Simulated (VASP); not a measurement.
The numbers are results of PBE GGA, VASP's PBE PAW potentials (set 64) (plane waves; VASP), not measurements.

Input for VASP

INCAR:
```
SYSTEM = ZnO
PREC = Accurate
ENCUT = 620
EDIFF = 1E-6
NELM = 100
ALGO = Normal
LREAL = .FALSE.
LASPH = .TRUE.
ISMEAR = 0
SIGMA = 0.05
GGA = PE
LMAXMIX = 4
LWAVE = .FALSE.
LCHARG = .FALSE.
IBRION = 2
ISIF = 3
NSW = 40
EDIFFG = -0.02
PSTRESS = 450
```

### KPOINTS
```
Automatic mesh
0
Gamma
 8 8 5
```

### POSCAR
```
ZnO
1.0
  1.5570638950  -2.6969142562   0.0000000000
  1.5570638950   2.6969142562   0.0000000000
  0.0000000000   0.0000000000   5.0225432309
Zn O
2 2
Cart
  1.5570638950  -0.8989732167   2.5183681978
  1.5570638950   0.8989732167   0.0070965824
  1.5570638950  -0.8989732167   4.4227865473
  1.5570638950   0.8989732167   1.9115149318
```

POTCAR, in this order: Zn O (PBE.64 set). Program: vasp_std.

Energy and stress use the plane-wave basis of the starting cell.

Task: Predict the energy per atom (σ→0), volume per atom.

Result: 
| Quantity | Result |
|---|---|
| energy per atom (σ→0) | -4.186 eV/atom |
| volume per atom | 9.99 Å³/atom |

OSZICAR:
```
...
   3 F= -.55166072E+01 E0= -.55166072E+01  d E =-.109375E+00
       N       E                     dE             d eps       ncg     rms          rms(c)
DAV:   1    -0.167432145865E+02    0.11467E-01   -0.63973E-03  1512   0.167E+00    0.153E-01
DAV:   2    -0.167428236074E+02    0.39098E-03   -0.13722E-03  1516   0.898E-01    0.647E-02
DAV:   3    -0.167427879438E+02    0.35664E-04   -0.39554E-05  1858   0.112E-01    0.331E-02
DAV:   4    -0.167427757993E+02    0.12144E-04   -0.82973E-06  1814   0.710E-02    0.366E-03
DAV:   5    -0.167427762376E+02   -0.43821E-06   -0.59676E-06  1156   0.243E-02
   4 F= -.55166736E+01 E0= -.55166736E+01  d E =-.109441E+00
```

The compound is ZnO in the wurtzite structure. This run relaxes it under an external pressure of 45 GPa, where the stable phase of ZnO is rocksalt, so the wurtzite cell is a metastable one. F and E0 in OSZICAR include the pressure–volume term, while the energy per atom in the table doesn't. Symmetry was kept, so distortions that lower it aren't found.
